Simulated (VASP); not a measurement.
The input files of a VASP run:

### POSCAR
```
Na3SbSe4
1
   -3.7454550000     3.7454550000     3.7454550000
    3.7454550000    -3.7454550000     3.7454550000
    3.7454550000     3.7454550000    -3.7454550000
Na Sb Se
3 1 4
Direct
  0.5000000000   0.0000000000   0.5000000000
  0.0000000000   0.5000000000   0.5000000000
  0.5000000000   0.5000000000   0.0000000000
  0.0000000000   0.0000000000   0.0000000000
  0.0000000000   0.0000000000   0.3841800000
  0.0000000000   0.3841800000   0.0000000000
  0.6158200000   0.6158200000   0.6158200000
  0.3841800000   0.0000000000   0.0000000000
```

INCAR:
```
SYSTEM = Na3SbSe4
PREC = Accurate; ENCUT = 300; LREAL = F
LASPH = T
EDIFF = 1E-6; NELM = 100; ALGO = Normal
LMAXMIX = 4
ISMEAR = 0; SIGMA = 0.01
ISIF = 2
LWAVE = F; LCHARG = F
```

### KPOINTS
```
Automatic mesh
0
Gamma
4 4 4
0 0 0
```

POTCAR, in this order: Na_pv Sb Se (LDA.64 set). Program: vasp_std.

Q: Write an equivalent input for Quantum ESPRESSO's pw.x.

A: One equivalent input (not run):
```
&CONTROL
  calculation = 'scf'
  pseudo_dir = './pseudo'
  outdir = './out'
  tprnfor = .true.
  tstress = .true.
/
&SYSTEM
  ibrav = 0
  nat = 8
  ntyp = 3
  ecutwfc = 88
  occupations = 'smearing'
  smearing = 'gaussian'
  degauss = 0.000735
  input_dft = 'pz'
/
&ELECTRONS
  conv_thr = 7.3e-08
  electron_maxstep = 100
/
ATOMIC_SPECIES
  Na 22.990 Na.upf
  Sb 121.760 Sb.upf
  Se 78.971 Se.upf
CELL_PARAMETERS angstrom
    -3.7454550    3.7454550    3.7454550
     3.7454550   -3.7454550    3.7454550
     3.7454550    3.7454550   -3.7454550
ATOMIC_POSITIONS crystal
  Na   0.5000000  0.0000000  0.5000000
  Na   0.0000000  0.5000000  0.5000000
  Na   0.5000000  0.5000000  0.0000000
  Sb   0.0000000  0.0000000  0.0000000
  Se   0.0000000  0.0000000  0.3841800
  Se   0.0000000  0.3841800  0.0000000
  Se   0.6158200  0.6158200  0.6158200
  Se   0.3841800  0.0000000  0.0000000
K_POINTS automatic
  4 4 4 0 0 0
```
The two are equivalent in intent, not identical: the potentials are each code's own (VASP's PAW set, PseudoDojo norm-conserving files in pw.x), so ENCUT and ecutwfc are chosen apart and not converted; conv_thr bounds pw.x's estimated SCF error, while EDIFF bounds the energy change between steps.

The structure comes from a computed database's Na3SbSe4 entry (I-43m); how it stands against other phases isn't given here. The cell was not relaxed at this level. The run is one of a series of settings (GGA removed, POTCAR Na_pv Sb Se (LDA.64 set) against the base run), some of them coarse on purpose.
